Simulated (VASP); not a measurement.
Consider the following.

```yaml
crystal:
  lattice:
    - [3.06476, 0.00000, 0.00000]
    - [0.00000, 4.33423, 0.00000]
    - [0.00000, 0.00000, 30.33844]
  atoms:
    - { symbol: Ti, position: [0.00000, 0.00000, 0.27725] }
    - { symbol: Ti, position: [0.50000, 0.50000, 0.32222] }
    - { symbol: Ti, position: [0.00000, 0.00000, 0.37516] }
    - { symbol: Ti, position: [0.50000, 0.50000, 0.42415] }
    - { symbol: Ti, position: [0.00000, 0.00000, 0.47514] }
    - { symbol: Ti, position: [0.50000, 0.50000, 0.52486] }
    - { symbol: Ti, position: [0.00000, 0.00000, 0.57585] }
    - { symbol: Ti, position: [0.50000, 0.50000, 0.62484] }
    - { symbol: Ti, position: [0.00000, 0.00000, 0.67778] }
    - { symbol: Ti, position: [0.50000, 0.50000, 0.72275] }
    - { symbol: C, position: [0.50000, 0.00000, 0.32134] }
    - { symbol: C, position: [0.00000, 0.50000, 0.27268] }
    - { symbol: C, position: [0.50000, 0.00000, 0.42372] }
    - { symbol: C, position: [0.00000, 0.50000, 0.37353] }
    - { symbol: C, position: [0.50000, 0.00000, 0.52524] }
    - { symbol: C, position: [0.00000, 0.50000, 0.47476] }
    - { symbol: C, position: [0.50000, 0.00000, 0.62647] }
    - { symbol: C, position: [0.00000, 0.50000, 0.57628] }
    - { symbol: C, position: [0.50000, 0.00000, 0.72732] }
    - { symbol: C, position: [0.00000, 0.50000, 0.67866] }
```

Calculation: PBE GGA, VASP's PBE PAW potentials (set 64) (plane waves; VASP 6.6.1). Settings: PREC = Normal, LREAL = Auto, 450 eV cut-off, 9×7×1 Γ-centred mesh, first-order Methfessel-Paxton smearing of 0.10 eV, potentials Ti_sv C.

**Question.** What does the run give for the energy per atom (σ→0), band gap (on the k-mesh) with the smallest direct gap where there is one?

**Answer.** 
```json
{
  "band gap (on the k-mesh)": "none (metal, semimetal or under 0.01 eV)",
  "energy per atom (σ→0)": "-9.057 eV/atom"
}
```

Total energies compare only between runs with the same potentials, cut-off and functional.

The cell is a thin slab with vacuum, built from TiC (rock salt): (110) face.
